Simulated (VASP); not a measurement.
# AlRh in VASP: work function with r2SCAN

Aim: the work function of AlRh with r2SCAN.

Everything below comes from runs of VASP 6.6.1. Logs are shortened: lines on timing, memory, paths and dates and some standing lists are left out, and cuts for length are marked.

### Step 1. Starting point

The cell holds a slab with vacuum, 8 atoms: a = 2.978 Å, b = 4.211 Å, c = 20.316 Å, α = 90.00°, β = 90.00°, γ = 90.00°.

The cell was built by a generator and needn't be a form met in nature.

### Step 2. Work function, r2SCAN

The input, INCAR:

```
PREC = Accurate
ENCUT = 520
EDIFF = 1E-7
ISMEAR = 1
SIGMA = 0.1
LREAL = False
LASPH = True
NELM = 100
ALGO = Normal
ISIF = 2
LWAVE = False
LCHARG = True
LDIPOL = True
IDIPOL = 3
DIPOL = 0.5 0.5 0.500
METAGGA = R2SCAN
LMIXTAU = True
LVHAR = True
LVACPOTAV = True
KPAR = 2
```

The input, KPOINTS:

```
Automatic mesh
0
Gamma
  13 9 1
```

The input, POSCAR:

```
AlRh                                    
1.0
    2.9775200000      0.0000000000      0.0000000000
    0.0000000000      4.2108491200      0.0000000000
    0.0000000000      0.0000000000     20.3162654800
  Rh              Al            
     4     4
Direct
     0.0000000000000000    0.0000000000000000    0.3483761045095976
     0.0000000000000000    0.5000000000000000    0.4500281625234139
     0.0000000000000000    0.0000000000000000    0.5499718374765862
     0.0000000000000000    0.5000000000000000    0.6516238954904026
     0.5000000000000000    0.5000000000000000    0.3431624533008695
     0.5000000000000000    0.0000000000000000    0.4470379254348901
     0.5000000000000000    0.5000000000000000    0.5529620745651098
     0.5000000000000000    0.0000000000000000    0.6568375466991305
```

Potentials or basis: VASP PAW PBE potentials, release 64 (Rh_pv, Al).

On the command line:

```
cat potpaw_PBE.64/Rh_pv/POTCAR potpaw_PBE.64/Al/POTCAR > POTCAR
mpirun -np 2 vasp_std > vasp.out
```

OUTCAR:

```text
PREC = Accurate
   ENCUT = 520
   EDIFF = 1E-7
   ISMEAR = 1
   LREAL = False
   LASPH = True
   NELM = 100
   ISIF = 2
   METAGGA = R2SCAN

 ion  position               nearest neighbor table
   1  0.000  0.000  0.348-   6 2.50   6 2.50   5 2.58   5 2.58   5 2.58   5 2.58   2 2.95   2 2.95

   2  0.000  0.500  0.450-   7 2.57   7 2.57   6 2.58   6 2.58   6 2.58   6 2.58   5 2.63   5 2.63
                             3 2.93   3 2.93   1 2.95   1 2.95
   3  0.000  0.000  0.550-   6 2.57   6 2.57   7 2.58   7 2.58   7 2.58   7 2.58   8 2.63   8 2.63
                             2 2.93   2 2.93   4 2.95   4 2.95
   4  0.000  0.500  0.652-   7 2.50   7 2.50   8 2.58   8 2.58   8 2.58   8 2.58   3 2.95   3 2.95

   5  0.500  0.500  0.343-   1 2.58   1 2.58   1 2.58   1 2.58   2 2.63   2 2.63   6 2.98   6 2.98

   6  0.500  0.000  0.447-   1 2.50   1 2.50   3 2.57   3 2.57   2 2.58   2 2.58   2 2.58   2 2.58
                             5 2.98   5 2.98   7 3.01   7 3.01
   7  0.500  0.500  0.553-   4 2.50   4 2.50   2 2.57   2 2.57   3 2.58   3 2.58   3 2.58   3 2.58
                             8 2.98   8 2.98   6 3.01   6 3.01
   8  0.500  0.000  0.657-   4 2.58   4 2.58   4 2.58   4 2.58   3 2.63   3 2.63   7 2.98   7 2.98

  LATTYP: Found a simple orthorhombic cell.
 ALAT       =     2.9775200000
 B/A-ratio  =     1.4142135468
 C/A-ratio  =     6.8232171337

  Lattice vectors:

 A1 = (   2.9775200000,   0.0000000000,   0.0000000000)
 A2 = (   0.0000000000,   4.2108491200,   0.0000000000)
 A3 = (   0.0000000000,   0.0000000000,  20.3162654800)

Analysis of symmetry for initial positions (statically):
=====================================================================
 Subroutine PRICEL returns:
 Original cell was already a primitive cell.

 Routine SETGRP: Setting up the symmetry group for a
 simple orthorhombic supercell.

 Subroutine GETGRP returns: Found  8 space group operations
 (whereof  4 operations were pure point group operations)
 out of a pool of  8 trial point group operations.

The static configuration has the point symmetry C_2v.
 The point group associated with its full space group is D_2h.

Analysis of symmetry for dynamics (positions and initial velocities):
=====================================================================
 Subroutine PRICEL returns:
 Original cell was already a primitive cell.

 Routine SETGRP: Setting up the symmetry group for a
 simple orthorhombic supercell.

 Subroutine GETGRP returns: Found  8 space group operations
 (whereof  4 operations were pure point group operations)
 out of a pool of  8 trial point group operations.

The dynamic configuration has the point symmetry C_2v.
 The point group associated with its full space group is D_2h.

 Subroutine INISYM returns: Found  8 space group operations
 (whereof  4 operations are pure point group operations),
 and found     1 'primitive' translations

----------------------------------------------------------------------------------------

                                     Primitive cell

  volume of cell :     254.7231

  direct lattice vectors                    reciprocal lattice vectors
     2.977520000  0.000000000  0.000000000     0.335849969  0.000000000  0.000000000
     0.000000000  4.210849120  0.000000000     0.000000000  0.237481793  0.000000000
     0.000000000  0.000000000 20.316265480     0.000000000  0.000000000  0.049221645

  length of vectors
     2.977520000  4.210849120 20.316265480     0.335849969  0.237481793  0.049221645

  position of ions in fractional coordinates (direct lattice)
     0.000000000  0.000000000  0.348376105
     0.000000000  0.500000000  0.450028163
     0.000000000  0.000000000  0.549971837
     0.000000000  0.500000000  0.651623895
     0.500000000  0.500000000  0.343162453
     0.500000000  0.000000000  0.447037925
     0.500000000  0.500000000  0.552962075
     0.500000000  0.000000000  0.656837547

  ion indices of the primitive-cell ions
   primitive index   ion index
                 1           1
                 2           2
                 3           3
                 4           4
                 5           5
                 6           6
                 7           7
                 8           8

----------------------------------------------------------------------------------------

 KPOINTS: Automatic mesh

Automatic generation of k-mesh.
 Grid dimensions read from file:
 generate k-points for:   13    9    1

 Generating k-lattice:

  Cartesian coordinates                     Fractional coordinates (reciprocal lattice)
     0.025834613  0.000000000  0.000000000     0.076923077  0.000000000  0.000000000
     0.000000000  0.026386866  0.000000000     0.000000000  0.111111111  0.000000000
     0.000000000  0.000000000  0.049221645     0.000000000  0.000000000  1.000000000

  Length of vectors
     0.025834613  0.026386866  0.049221645

  Shift w.r.t. Gamma in fractional coordinates (k-lattice)
     0.000000000  0.000000000  0.000000000

 Subroutine IBZKPT returns following result:
 ===========================================

 Found     35 irreducible k-points:

 Following reciprocal coordinates:
            Coordinates               Weight
  0.000000  0.000000  0.000000      1.000000
  0.076923  0.000000  0.000000      2.000000
  0.153846  0.000000  0.000000      2.000000
  0.230769  0.000000  0.000000      2.000000
  0.307692  0.000000  0.000000      2.000000
  0.384615  0.000000  0.000000      2.000000
[... 16 lines left out ...]
  0.076923  0.333333  0.000000      4.000000
  0.153846  0.333333  0.000000      4.000000
 [... further k-points ...]
   k-points           NKPTS =     35   k-points in BZ     NKDIM =     35   number of bands    NBANDS=     43
   number of dos      NEDOS =    301   number of ions     NIONS =      8
   total plane-waves  NPLWV = 122880
   dimension x,y,z NGX =    24 NGY =   32 NGZ =  160
   dimension x,y,z NGXF=    48 NGYF=   64 NGZF=  320
   ions per type =               4   4
   NGX,Y,Z   is equivalent  to a cutoff of  13.40, 12.63, 13.09 a.u.
   NGXF,Y,Z  is equivalent  to a cutoff of  26.80, 25.27, 26.19 a.u.
 SYSTEM =  unknown system
   PREC   = accura    normal or accurate (medium, high low for compatibility)
   ISTART =      0    job   : 0-new  1-cont  2-samecut
   ICHARG =      2    charge: 1-file 2-atom 10-const
   ISPIN  =      1    spin polarized calculation?
   LNONCOLLINEAR =      F non collinear calculations
   LSORBIT =      F    spin-orbit coupling
   LASPH  =      T    aspherical Exc in radial PAW
   ENCUT  =  520.0 eV  38.22 Ry    6.18 a.u.   5.54  7.83 37.77*2*pi/ulx,y,z
   NELM   =    100;   NELMIN=  2; NELMDL= -5     # of ELM steps
   EDIFF  = 0.1E-06   stopping-criterion for ELM
   LREAL  =      F    real-space projection
   EDIFFG = 0.1E-05   stopping-criterion for IOM
   NSW    =      0    number of steps for IOM
   IBRION =     -1    ionic relax: 0-MD 1-quasi-New 2-CG
   NFREE  =      0    steps in history (QN), initial steepest desc. (CG)
   ISIF   =      2    stress and relaxation
   ISYM   =      2    0-nonsym 1-usesym 2-fastsym
   POTIM  = 0.5000    time-step for ionic-motion
   TEBEG  =    0.0;   TEEND  =   0.0 temperature during run
   PSTRESS=    0.0 pullay stress
   NELECT =      72.0000    total number of electrons
   NUPDOWN=      -1.0000    fix difference up-down
   EMIN   =  10.00;   EMAX   =-10.00  energy-range for DOS
   EFERMI =   0.00;   METHOD = LEGACY
   ISMEAR =     1;   SIGMA  =   0.10  broadening in eV -4-tet -1-fermi 0-gaus
   EFERMI_NEDOS =   21; number of points for ismear=-14 and -15
   IALGO  =     38    algorithm
   IMIX   =      4    mixing-type and parameters
     AMIX     =   0.40;   BMIX     =  1.00
     AMIX_MAG =   1.60;   BMIX_MAG =  1.00
  volume/ion in A,a.u.               =      31.84       214.87
  Fermi-wavevector in a.u.,A,eV,Ry     =   1.074392  2.030307 15.705463  1.154319
  Thomas-Fermi vector in A             =   2.210219
   LORBIT       =      0    0 simple, 1 ext, 2 COOP (PROOUT), +10 PAW based schemes
   METAGGA = R2SCAN    functional components
   LHFCALC =     F    Hartree Fock is set to
   AEXX    =    0.0000 exact exchange contribution
   IVDW    =     0    specifies the selected vdW correction
   LEPSILON=     F    determine dielectric tensor
   LRPA    =     F    only Hartree local field effects (RPA)
 non-spin polarized calculation
 Methfessel and Paxton  Order N= 1 SIGMA  =   0.10
  energy-cutoff  :      520.00
  volume of cell :      254.72
 maximum number of plane-waves:      6935
 NGX is ok and might be reduce to    24
   NGX = 11   NGY = 15   NGZ = 75

 dipolmoment           0.000000      0.000000      0.000000 electrons x Angstroem

 number of electron      71.9999978 magnetization

 dipolmoment           0.000000      0.000000     -0.000000 electrons x Angstroem

 Free energy of the ion-electron system (eV)
  ---------------------------------------------------
  ext. energy  EPLUGINS =         0.00000000
  ---------------------------------------------------
  free energy    TOTEN  =      -129.70194183 eV

  energy without entropy =     -129.70356002  energy(sigma->0) =     -129.70248123

 E-fermi :   1.7684     XC(G=0):  -6.5625

 val. band max:        1.7460175726   @ k =   0.0000   0.4444   0.0000
 cond. band min:       1.7730569830   @ k =   0.0000   0.4444   0.0000
 fundamental gap:      0.0270394104
 Fermi energy:         1.7684487257

 k-point     1 :       0.0000    0.0000    0.0000
  band No.  band energies     occupation
      1     -46.0315      2.00000
      2     -46.0133      2.00000
      3     -45.9420      2.00000
      4     -45.9315      2.00000
      5     -45.8854      2.00000
      6     -45.8680      2.00000
[... 35 lines left out ...]
     42       6.3412      0.00000
     43       6.7801      0.00000
[... 1017 lines left out ...]
      3     -45.9294      2.00000
      4     -45.9259      2.00000
      5     -45.9157      2.00000
      6     -45.9064      2.00000
[... 35 lines left out ...]
     42       6.6537      0.00000
     43       7.3860      0.00000

 [... further k-points ...]

------------------------ aborting loop because EDIFF is reached ----------------------------------------

  FORCE on cell =-STRESS in cart. coord.  units (eV):
  Direction    XX          YY          ZZ          XY          YZ          ZX
  --------------------------------------------------------------------------------------
  -------------------------------------------------------------------------------------
  Total       -5.2585079     -4.3955767     -0.0798847      0.0000000      0.0000000      0.0000000
  in kB      -33.0753815    -27.6476482     -0.5024655      0.0000000      0.0000000      0.0000000
  external PRESSURE =     -20.4084984 kB  Pullay stress =       0.0000000 kB

 VOLUME and BASIS-vectors are now :
 -----------------------------------------------------------------------------
  energy-cutoff  :      520.00
  volume of cell :      254.72
      direct lattice vectors                 reciprocal lattice vectors
     2.977520000  0.000000000  0.000000000     0.335849969  0.000000000  0.000000000
     0.000000000  4.210849120  0.000000000     0.000000000  0.237481793  0.000000000
     0.000000000  0.000000000 20.316265480     0.000000000  0.000000000  0.049221645

 POSITION                                       TOTAL-FORCE (eV/Angst)
 -----------------------------------------------------------------------------------
      0.00000      0.00000      7.07770         0.000000      0.000000      0.002388
      0.00000      2.10542      9.14289         0.000000      0.000000      0.000081
      0.00000      0.00000     11.17337         0.000000      0.000000     -0.000081
      0.00000      2.10542     13.23856         0.000000      0.000000     -0.002388
      1.48876      2.10542      6.97178         0.000000      0.000000      0.008750
      1.48876      0.00000      9.08214         0.000000      0.000000     -0.007831
      1.48876      2.10542     11.23412         0.000000      0.000000      0.007831
      1.48876      0.00000     13.34449         0.000000      0.000000     -0.008750
 -----------------------------------------------------------------------------------
    total drift:                               -0.000000     -0.000000     -0.000000

  FREE ENERGIE OF THE ION-ELECTRON SYSTEM (eV)
  ---------------------------------------------------
  free  energy   TOTEN  =      -129.7019418341 eV

  energy  without entropy=     -129.7035600230  energy(sigma->0) =     -129.70248123

 vacuum level on the upper side and lower side of the slab         6.622         6.622
```

It took 19 min on 2 MPI ranks of Intel Xeon 6975P-C (Granite Rapids), shared host; peak memory 0.54 GiB.

What came out:

| Item | Value |
| --- | --- |
| Free energy | -129.7019 eV |
| Largest force | 0.009 eV/Å |
| Band gap on the k mesh | none (metal or under the smearing width) |
| Work function of the upper face | 4.85 eV |
| Work function of the lower face | 4.85 eV |

Forces in eV/Å, atoms in the order of the input:
```
Rh   0.000  0.000  0.002
Rh   0.000  0.000  0.000
Rh   0.000  0.000  0.000
Rh   0.000  0.000 -0.002
Al   0.000  0.000  0.009
Al   0.000  0.000 -0.008
Al   0.000  0.000  0.008
Al   0.000  0.000 -0.009
```

Caveat: the PAW data sets were made with another functional, which shifts forces and pressure a little.
